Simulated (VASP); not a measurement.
OSZICAR of a VASP run on EuO (space group Fm-3m):

File OSZICAR:
```
       N       E                     dE             d eps       ncg     rms          rms(c)
DAV:   1     0.738086448908E+02    0.73809E+02   -0.64449E+03  1058   0.127E+03
DAV:   2    -0.354255012326E+02   -0.10923E+03   -0.10460E+03  1538   0.341E+02
DAV:   3    -0.441942745556E+02   -0.87688E+01   -0.86229E+01  1642   0.103E+02
DAV:   4    -0.443192059526E+02   -0.12493E+00   -0.12467E+00  1635   0.111E+01
DAV:   5    -0.443201983346E+02   -0.99238E-03   -0.99151E-03  1571   0.740E-01    0.191E+01
DAV:   6    -0.397197160146E+02    0.46005E+01   -0.78329E+00  1599   0.288E+01    0.161E+01
DAV:   7    -0.396636017908E+02    0.56114E-01   -0.40146E-01  1368   0.767E+00    0.973E+00
DAV:   8    -0.406051592508E+02   -0.94156E+00   -0.59145E-01  1426   0.103E+01    0.119E+00
DAV:   9    -0.398092107794E+02    0.79595E+00   -0.27545E-01  1471   0.771E+00    0.496E-01
DAV:  10    -0.399049047752E+02   -0.95694E-01   -0.10045E-01  1576   0.359E+00    0.757E-01
DAV:  11    -0.398521731111E+02    0.52732E-01   -0.54445E-02  1521   0.270E+00    0.379E-01
DAV:  12    -0.398494870183E+02    0.26861E-02   -0.61801E-03  1141   0.103E+00    0.774E-02
DAV:  13    -0.398500977679E+02   -0.61075E-03   -0.22760E-03  1511   0.483E-01    0.110E-01
DAV:  14    -0.398504959693E+02   -0.39820E-03   -0.10723E-04  1458   0.121E-01    0.814E-02
DAV:  15    -0.398506587515E+02   -0.16278E-03   -0.17095E-04  1543   0.119E-01    0.216E-02
DAV:  16    -0.398507539642E+02   -0.95213E-04   -0.71475E-05  1515   0.105E-01    0.446E-03
DAV:  17    -0.398507526098E+02    0.13544E-05   -0.74835E-07  1225   0.114E-02    0.438E-03
DAV:  18    -0.398507553774E+02   -0.27676E-05   -0.28801E-07  1199   0.537E-03    0.498E-03
DAV:  19    -0.398507551985E+02    0.17894E-06   -0.11318E-06  1252   0.103E-02    0.147E-03
DAV:  20    -0.398507552919E+02   -0.93385E-07   -0.93502E-08   673   0.408E-03
   1 F= -.39850755E+02 E0= -.39850755E+02  d E =0.000000E+00
       N       E                     dE             ncg
       N       E                     dE             ncg
```

Problem. Which electronic solver shows in the log?

Solution. It is blocked Davidson (ALGO = Normal, or the opening steps of other solvers). The INCAR had ALGO = Normal.

Problem. Can the final energy be trusted as converged?

Solution. The run converged. It stopped with EDIFF = 1E-7, NELM = 100 (r2SCAN+rVV10, plane waves, VASP's PBE PAW potentials (set 64)). The 4f electrons are frozen in the core of the lanthanide potential, so 4f levels, which can set the real gap, and their magnetism are missing.

The structure comes from a measured EuO entry (Fm-3m) of the Crystallography Open Database, whose conditions weren't checked. It was relaxed first, which changed the volume by -13 %. That is far more than this functional usually misses by, so the frozen-4f potential is suspect here, and the converged energy belongs to a cell that is much too small for real EuO.
